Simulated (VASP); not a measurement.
# A slab model of bismuthene 3 layers, AB

Wanted: how bismuthene 3 layers, AB relaxes, and what it costs to take an electron out.

Main program and level: VASP 6.6.1; PBE; plane waves and PAW (Bi).

## 1. Set-up

The cell holds 6 atoms: 6 Bi. Cell: a = 4.340 Å, b = 4.340 Å, c = 29.220 Å, α = 90.0°, β = 90.0°, γ = 120.0°. Vacuum lies along c.

As a file:

```
Bi
1.0
     4.34000    0.00000    0.00000
    -2.17000    3.75855    0.00000
     0.00000    0.00000   29.22000
Bi
6
Direct
  0.66667 0.33333 0.30801
  0.33333 0.66667 0.36756
  0.00000 0.00000 0.47023
  0.66667 0.33333 0.52977
  0.66667 0.33333 0.63244
  0.33333 0.66667 0.69199
```

## 2. Relaxing the slab

The sheet's cell relaxes in its plane with the atoms, while the vacuum is kept.

Input file INCAR:

```
SYSTEM = Bi
PREC = Normal
ENCUT = 400
EDIFF = 1E-05
NELM = 120
ISMEAR = -1
SIGMA = 0.05
LREAL = .FALSE.
ALGO = Fast
GGA = PE
NBANDS = 21
LORBIT = 11
LWAVE = .FALSE.
LCHARG = .FALSE.
KPAR = 2
IBRION = 2
NSW = 40
ISIF = 3
EDIFFG = -0.02
POTIM = 0.4
IDIPOL = 3
LDIPOL = .TRUE.
DIPOL = 0.5 0.5 0.5
LATTICE_CONSTRAINTS = .TRUE. .TRUE. .FALSE.
```

Input file POSCAR:

```
Bi
1.0
    4.3400000000      0.0000000000      0.0000000000
   -2.1700000000      3.7585502524      0.0000000000
    0.0000000000      0.0000000000     29.2200000000
Bi
6
Direct
    0.6666666667      0.3333333333      0.3080082136
    0.3333333333      0.6666666667      0.3675564682
    0.0000000000      0.0000000000      0.4702258727
    0.6666666667      0.3333333333      0.5297741273
    0.6666666667      0.3333333333      0.6324435318
    0.3333333333      0.6666666667      0.6919917864
```

Input file KPOINTS:

```
Automatic mesh
0
Gamma
12 12 1
0 0 0
```

PAW data sets: Bi (PBE family, release 64).

Launch:

```sh
> mpirun -np 2 vasp_std
```

The log of the run:

```text
[banner, memory and clock lines left out]
running    2 mpi-ranks, on    1 nodes
 distrk:  each k-point on    1 cores,    2 groups
 distr:  one band on    1 cores,    1 groups

 POSCAR found type information on POSCAR Bi
 POSCAR found :  1 types and       6 ions
 LDA part: xc-table for (Slater+PW92), standard interpolation
 POSCAR, INCAR and KPOINTS ok, starting setup
 FFT: planning ... GRIDC
 FFT: planning ... GRID_SOFT
 FFT: planning ... GRID
 WAVECAR not read
 entering main loop
       N       E                     dE             d eps       ncg     rms          rms(c)
DAV:   1     0.169059789491E+03    0.16906E+03   -0.76510E+03   798   0.814E+02
DAV:   2    -0.207164768746E+01   -0.17113E+03   -0.16708E+03  1292   0.142E+02
DAV:   3    -0.213673607359E+02   -0.19296E+02   -0.19048E+02   954   0.571E+01
DAV:   4    -0.225023576088E+02   -0.11350E+01   -0.11299E+01  1333   0.135E+01
DAV:   5    -0.225196795584E+02   -0.17322E-01   -0.17308E-01  1205   0.230E+00    0.484E+00
RMM:   6    -0.224322614700E+02    0.87418E-01   -0.72351E-02   803   0.110E+00    0.290E+00
RMM:   7    -0.227269429422E+02   -0.29468E+00   -0.34226E-01   877   0.192E+00    0.147E+00
RMM:   8    -0.223739795480E+02    0.35296E+00   -0.17049E-01   829   0.125E+00    0.254E-01
RMM:   9    -0.223697100728E+02    0.42695E-02   -0.20907E-02   936   0.569E-01    0.258E-01
RMM:  10    -0.223700812089E+02   -0.37114E-03   -0.49907E-03  1081   0.211E-01    0.254E-01
RMM:  11    -0.223700843635E+02   -0.31546E-05   -0.64070E-04   813   0.843E-02    0.189E-01
RMM:  12    -0.223710086183E+02   -0.92425E-03   -0.38470E-03   835   0.230E-01    0.228E-01
RMM:  13    -0.223699004550E+02    0.11082E-02   -0.67705E-04   805   0.107E-01    0.161E-01
RMM:  14    -0.223697384532E+02    0.16200E-03   -0.21295E-04   850   0.499E-02    0.143E-01
RMM:  15    -0.223698711540E+02   -0.13270E-03   -0.33227E-05   606   0.252E-02    0.153E-01
RMM:  16    -0.223698471724E+02    0.23982E-04   -0.67505E-06   508   0.127E-02    0.150E-01
RMM:  17    -0.223696366753E+02    0.21050E-03   -0.27097E-03  1376   0.149E-01    0.867E-02
RMM:  18    -0.223696214293E+02    0.15246E-04   -0.10466E-04   764   0.287E-02    0.874E-02
RMM:  19    -0.223695663801E+02    0.55049E-04   -0.15030E-03  1236   0.100E-01    0.688E-02
RMM:  20    -0.223695039217E+02    0.62458E-04   -0.65214E-05   725   0.288E-02    0.473E-02
RMM:  21    -0.223694767892E+02    0.27133E-04   -0.21788E-04   914   0.394E-02    0.192E-02
RMM:  22    -0.223694948087E+02   -0.18019E-04   -0.56266E-05   718   0.261E-02    0.879E-03
RMM:  23    -0.223695061852E+02   -0.11377E-04   -0.91060E-06   513   0.129E-02    0.834E-03
RMM:  24    -0.223695198265E+02   -0.13641E-04   -0.10251E-05   511   0.105E-02    0.391E-03
RMM:  25    -0.223695249131E+02   -0.50866E-05   -0.28358E-06   473   0.617E-03
   1 F= -.22369525E+02 E0= -.22362660E+02  d E =-.223695E+02
 curvature:   0.00 expect dE= 0.000E+00 dE for cont linesearch  0.000E+00
 trial: gam= 0.00000 g(F)=  0.126E+00 g(S)=  0.552E-01 ort = 0.000E+00 (trialstep = 0.100E+01)
 search vector abs. value=  0.182E+00
 bond charge predicted
       N       E                     dE             d eps       ncg     rms          rms(c)
DAV:   1    -0.225466232335E+02   -0.17710E+00   -0.24889E+00   818   0.675E+00    0.786E-01
RMM:   2    -0.225274678539E+02    0.19155E-01   -0.13374E-01   804   0.169E+00    0.441E-01
RMM:   3    -0.225144830459E+02    0.12985E-01   -0.37794E-02   802   0.898E-01    0.156E-01
RMM:   4    -0.225156361389E+02   -0.11531E-02   -0.92239E-03   816   0.438E-01    0.172E-01
RMM:   5    -0.225129321650E+02    0.27040E-02   -0.24434E-03   822   0.234E-01    0.703E-02
RMM:   6    -0.225130180609E+02   -0.85896E-04   -0.92064E-04   960   0.132E-01    0.399E-02
RMM:   7    -0.225130437875E+02   -0.25727E-04   -0.18383E-04   928   0.584E-02    0.234E-02
RMM:   8    -0.225130474535E+02   -0.36660E-05   -0.37482E-05   647   0.243E-02
   2 F= -.22513047E+02 E0= -.22506460E+02  d E =-.143523E+00
[... from here on, the cycles between the ionic steps are left out ...]
   3 F= -.22605029E+02 E0= -.22598491E+02  d E =-.235504E+00
   4 F= -.22606115E+02 E0= -.22599601E+02  d E =-.236590E+00
   5 F= -.22647801E+02 E0= -.22641390E+02  d E =-.416859E-01
   6 F= -.22657800E+02 E0= -.22651441E+02  d E =-.516857E-01
   7 F= -.22690552E+02 E0= -.22684401E+02  d E =-.327521E-01
   8 F= -.22710616E+02 E0= -.22704958E+02  d E =-.528154E-01
   9 F= -.22741504E+02 E0= -.22736188E+02  d E =-.308887E-01
  10 F= -.22757713E+02 E0= -.22752948E+02  d E =-.470975E-01
  11 F= -.22763056E+02 E0= -.22758165E+02  d E =-.524405E-01
  12 F= -.22766857E+02 E0= -.22762027E+02  d E =-.380125E-02
  13 F= -.22766872E+02 E0= -.22762038E+02  d E =-.381541E-02
  14 F= -.22769934E+02 E0= -.22765367E+02  d E =-.306199E-02
  15 F= -.22770021E+02 E0= -.22765528E+02  d E =-.314910E-02
  16 F= -.22770528E+02 E0= -.22766084E+02  d E =-.507608E-03
  17 F= -.22770669E+02 E0= -.22766264E+02  d E =-.648242E-03
  18 F= -.22770956E+02 E0= -.22766552E+02  d E =-.287155E-03
  19 F= -.22771152E+02 E0= -.22766743E+02  d E =-.483094E-03
  20 F= -.22771363E+02 E0= -.22766974E+02  d E =-.210943E-03
 trial-energy change:   -0.000211  1 .order   -0.000207   -0.000253   -0.000162
 step:   2.6161(harm=  2.6161)  dis= 0.00744  next Energy=   -22.771505 (dE=-0.353E-03)
 bond charge predicted
       N       E                     dE             d eps       ncg     rms          rms(c)
DAV:   1    -0.227714454376E+02   -0.85217E-04   -0.16264E-02   798   0.589E-01    0.307E-02
RMM:   2    -0.227715366986E+02   -0.91261E-04   -0.11480E-03   800   0.158E-01    0.132E-02
RMM:   3    -0.227715478523E+02   -0.11154E-04   -0.13135E-04   810   0.616E-02    0.104E-02
RMM:   4    -0.227715487172E+02   -0.86488E-06   -0.33080E-05   591   0.287E-02
  21 F= -.22771549E+02 E0= -.22767195E+02  d E =-.396679E-03
 curvature:  -2.61 expect dE=-0.223E-03 dE for cont linesearch -0.475E-05
 trial: gam= 0.16013 g(F)=  0.363E-04 g(S)=  0.494E-04 ort = 0.313E-04 (trialstep = 0.127E+01)
 search vector abs. value=  0.109E-03
 reached required accuracy - stopping structural energy minimisation
```

It took 7.6 min on 2 MPI ranks of AMD EPYC 7R43, shared host; peak memory 0.66 GiB.

The logs omit lines about the potential files and the build; timing stands in the text.

Parts of OUTCAR (step 2):

```text
ion  position               nearest neighbor table
   1  0.667  0.333  0.308-   2 3.05   2 3.05   2 3.05
   2  0.333  0.667  0.368-   1 3.05   1 3.05   1 3.05   3 3.91   3 3.91   3 3.91
   3  0.000  0.000  0.470-   4 3.05   4 3.05   4 3.05   2 3.91   2 3.91   2 3.91
   4  0.667  0.333  0.530-   5 3.00   3 3.05   3 3.05   3 3.05
   5  0.667  0.333  0.632-   4 3.00   6 3.05   6 3.05   6 3.05
   6  0.333  0.667  0.692-   5 3.05   5 3.05   5 3.05

  LATTYP: Found a hexagonal cell.
 ALAT       =     4.3400000000
 C/A-ratio  =     6.7327188940

 Subroutine GETGRP returns: Found  6 space group operations
 (whereof  6 operations were pure point group operations)

The static configuration has the point symmetry C_3v.

 Found     19 irreducible k-points:

   k-points           NKPTS =     19   k-points in BZ     NKDIM =     19   number of bands    NBANDS=     21

   dimension x,y,z NGX =    24 NGY =   24 NGZ =  144
   dimension x,y,z NGXF=    48 NGYF=   48 NGZF=  288

   ENCUT  =  400.0 eV  29.40 Ry    5.42 a.u.   7.08  7.08 47.65*2*pi/ulx,y,z

   NELECT =      30.0000    total number of electrons

 k-points in reciprocal lattice and weights: Automatic mesh
   0.00000000  0.00000000  0.00000000       0.007
   0.08333333 -0.00000000  0.00000000       0.042
   0.16666667 -0.00000000  0.00000000       0.042
   0.25000000 -0.00000000  0.00000000       0.042
   0.33333333 -0.00000000  0.00000000       0.042
   0.41666667 -0.00000000  0.00000000       0.042
   0.50000000 -0.00000000  0.00000000       0.021
   0.08333333  0.08333333  0.00000000       0.042
   0.16666667  0.08333333  0.00000000       0.083
[...]
0.33333333  0.25000000  0.00000000       0.083
   0.33333333  0.33333333  0.00000000       0.014

 dipolmoment           0.000000      0.000000     -0.002344 electrons x Angstroem

 average (electrostatic) potential at core
       1 -66.9831       2 -67.0373       3 -67.0519       4 -67.0247       5 -67.0236
       6 -66.9949

 E-fermi :   0.1318

 k-point     1 :       0.0000    0.0000    0.0000
  band No.  band energies     occupation
    ...
     12      -0.5315      2.00000
     13      -0.4235      1.99997
     14      -0.4235      1.99997
     15      -0.3226      1.99977
     16      -0.2142      1.99802
     17       0.9455      0.00000
     18       1.5971      0.00000
     19       1.5971      0.00000
     20       1.7089      0.00000
     21       2.0770      0.00000

 k-point     2 :       0.0833   -0.0000    0.0000
  band No.  band energies     occupation
    ...
     11      -0.9152      2.00000
     12      -0.6599      2.00000
     13      -0.5603      2.00000
     14      -0.5179      2.00000
     15       0.0977      1.32829
     16       0.4561      0.00305
     17       0.9498      0.00000
     18       1.3744      0.00000
     19       1.7104      0.00000
     20       1.8248      0.00000
    ...

 k-point     3 :       0.1667   -0.0000    0.0000
  band No.  band energies     occupation
    ...
     11      -1.2856      2.00000
     12      -0.9663      2.00000
     13      -0.7723      2.00000
     14      -0.7270      2.00000
     15      -0.2381      1.99878
     16       0.6378      0.00008
     17       0.9573      0.00000
     18       1.5808      0.00000
     19       1.8868      0.00000
     20       1.9162      0.00000
    ...

  Total        0.0619374      0.0619374      0.1862006      0.0000000      0.0000000      0.0000000
  in kB        0.1991456      0.1991456      0.5986862      0.0000000      0.0000000      0.0000000
  external PRESSURE =       0.3323258 kB  Pullay stress =       0.0000000 kB

  energy-cutoff  :      400.00
  volume of cell :      498.30
      direct lattice vectors                 reciprocal lattice vectors
     4.437525089  0.000000000  0.000000000     0.225350839  0.130106367  0.000000000
    -2.218762544  3.843009457  0.000000000    -0.000000000  0.260212735  0.000000000
     0.000000000  0.000000000 29.220000000     0.000000000  0.000000000  0.034223135

 POSITION                                       TOTAL-FORCE (eV/Angst)
 -----------------------------------------------------------------------------------
      2.21876      1.28100      9.09964         0.000000     -0.000000      0.004122
     -0.00000      2.56201     10.78945        -0.000000     -0.000000     -0.018996
     -2.21876      3.84301     13.39780         0.000000      0.000000     -0.000681
      2.21876      1.28100     15.08694        -0.000000     -0.000000     -0.012720
      2.21876      1.28100     18.79857        -0.000000     -0.000000      0.013443
     -0.00000      2.56201     20.48760         0.000000      0.000000      0.014832
 -----------------------------------------------------------------------------------
    total drift:                               -0.000000      0.000000      0.000333

  FREE ENERGIE OF THE ION-ELECTRON SYSTEM (eV)
  ---------------------------------------------------
  free  energy   TOTEN  =       -22.7715487172 eV

  energy  without entropy=      -22.7628409630  energy(sigma->0) =      -22.76719484

 reached required accuracy - stopping structural energy minimisation

 vacuum level on the upper side and lower side of the slab         3.833         3.945

 total charge
# of ion       s       p       d       tot
------------------------------------------
    1        1.736   1.918   0.049   3.703
    2        1.741   1.911   0.067   3.719
    3        1.741   1.912   0.067   3.720
    4        1.743   1.911   0.053   3.706
    5        1.742   1.910   0.054   3.705
    6        1.735   1.917   0.050   3.702
--------------------------------------------------
tot         10.438  11.477   0.341  22.256

[... 3 further parts left out ...]
```

CONTCAR:

```
Bi
   1.00000000000000
     4.4375250886106219    0.0000000000000000    0.0000000000000000
    -2.2187625443053109    3.8430094566416857    0.0000000000000000
     0.0000000000000000    0.0000000000000000   29.2199999999999989
  Bi
     6
Direct
     0.6666666667000030    0.3333333332999970    0.3114180764003599
     0.3333333332999970    0.6666666667000030    0.3692486923793025
     0.0000000000000000    1.0000000000000000    0.4585147984929443
     0.6666666667000030    0.3333333332999970    0.5163225374496024
     0.6666666667000030    0.3333333332999970    0.6433459438145562
     0.3333333332999970    0.6666666667000030    0.7011499514632347
```

The data set Bi keeps the semicore shell frozen, which is cheaper and a little less accurate. The run keeps the 6 symmetry operations of its start, so it cannot find a distortion of lower symmetry.

The steps of the relaxation:

| step | energy less that of the first step (eV) | largest force (eV/Å) | pressure (GPa) | volume (Å³) |
| --- | --- | --- | --- | --- |
| 1 | 0.0000 | 1.2701 | 0.93 | 476.64 |
| 2 | -0.1435 | 0.8419 | 0.50 | 489.42 |
| 3 | -0.2355 | 0.5531 | -0.19 | 515.74 |
| 4 | -0.2366 | 0.5251 | -0.14 | 513.16 |
| 5 | -0.2783 | 0.4501 | 0.14 | 508.02 |
| 6 | -0.2883 | 0.5348 | 0.37 | 504.08 |
| 7 | -0.3210 | 0.3577 | 0.21 | 505.63 |
| 8 | -0.3411 | 0.4768 | -0.02 | 508.07 |
| 9 | -0.3720 | 0.2719 | -0.04 | 503.85 |
| 10 | -0.3882 | 0.3006 | -0.01 | 492.86 |
| 11 | -0.3935 | 0.1768 | -0.03 | 496.53 |
| 12 | -0.3973 | 0.0704 | 0.13 | 494.85 |
| 13 | -0.3973 | 0.0623 | 0.13 | 494.93 |
| 14 | -0.4004 | 0.0668 | 0.05 | 499.41 |
| 15 | -0.4005 | 0.0677 | 0.02 | 500.66 |
| 16 | -0.4010 | 0.0277 | -0.01 | 500.63 |
| 17 | -0.4011 | 0.0539 | -0.02 | 500.60 |
| 18 | -0.4014 | 0.0544 | 0.00 | 499.86 |
| 19 | -0.4016 | 0.0549 | 0.04 | 498.48 |
| 20 | -0.4018 | 0.0389 | 0.04 | 498.41 |
| 21 | -0.4020 | 0.0190 | 0.03 | 498.30 |

| cell as run | before | after | change |
| --- | --- | --- | --- |
| a (Å) | 4.340 | 4.438 | +2.2 % |
| b (Å) | 4.340 | 4.438 | +2.2 % |

The atoms that moved most (Å, along periodic axes as changes of fractional coordinates times the final cell, across vacuum about the mean position):

| atom | dx | dy | dz | length |
| --- | --- | --- | --- | --- |
| Bi4 | 0.000 | 0.000 | -0.393 | 0.393 |
| Bi3 | 0.000 | 0.000 | -0.342 | 0.342 |
| Bi5 | 0.000 | 0.000 | 0.319 | 0.319 |
| Bi6 | 0.000 | 0.000 | 0.268 | 0.268 |
| Bi1 | 0.000 | 0.000 | 0.100 | 0.100 |
| Bi2 | 0.000 | 0.000 | 0.049 | 0.049 |

The relaxed structure:

```xyz
6
Lattice="4.4375 0.0000 0.0000 -2.2188 3.8430 0.0000 0.0000 0.0000 29.2200" Properties=species:S:1:pos:R:3
Bi    2.2188    1.2810    9.0996
Bi    0.0000    2.5620   10.7894
Bi    0.0000    0.0000   13.3978
Bi    2.2188    1.2810   15.0869
Bi    2.2188    1.2810   18.7986
Bi    0.0000    2.5620   20.4876
```

This step gave:

```
electronic cycles                               : 143
electrons                                       : 30
free energy (TOTEN)                             : -22.77 eV
energy at zero smearing                         : -22.77 eV
Fermi energy                                    : 0.1318 eV
labelled metallic, from the levels on this mesh : yes
dipole moment                                   : 0, 0, -0.002344 e·Å
```

The run ended after 21 ionic steps, 0.402 eV below its first step, once forces and stress met EDIFFG = -0.02.

Only the dipole across the slab is computed (IDIPOL = 3); zeros along the plane are no results.

[end of part 1 of 3]

[Lines on the potential files, build, host, timing and source positions are cut from VASP's logs without a mark.]

[Logs are printed without paths, hosts, clocks, repeated set-up lines and the standing remarks that a program may print on its own settings, such as how far it seeks lower states.]

[Hosts, paths, dates, database ids (printed as entryN), source tags and the programs' standing remarks are cut or masked in the printed files.]

[In band tables of VASP the shares of atoms and orbitals are scaled to a sum of 1 inside the atoms' spheres.]

[Runs that stopped without an error message from VASP are left out.]
